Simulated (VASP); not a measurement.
Consider the following.

```
Co
1.0
    1.24514    -2.15665     0.00000
    1.24514     2.15665     0.00000
    0.00000     0.00000     4.02320
Co
2
Direct
  0.36345   0.69678   0.25000
  0.66667   0.33333   0.75000
```
Starting moments (μB, in the order of the record's atoms Co Co): 1.6 1.6.

The numbers are results of PBE GGA, VASP's PBE PAW potentials (set 64) (plane waves; VASP), not measurements. Settings: 480 eV cut-off, 16×16×8 Γ-centred mesh, first-order Methfessel-Paxton smearing of 0.10 eV, potentials Co.

### Question
Predict the cell moment, energy per atom (σ→0), largest force, band gap (on the k-mesh) with the smallest direct gap where there is one.

### Answer

```yaml
band gap (on the k-mesh): none (metal, semimetal or under 0.01 eV)
cell_moment: 3.14 μB
energy per atom (σ→0): -7.032 eV/atom
largest_force: 0.196 eV/Å
```

### Question
Give the moment on each site (PAW-sphere projection).

### Answer

```
site  moment (μB)
----  -----------
Co1          1.59
Co2          1.59
```

The compound is Co in the hcp structure. This cell was strained or had an atom moved on purpose.
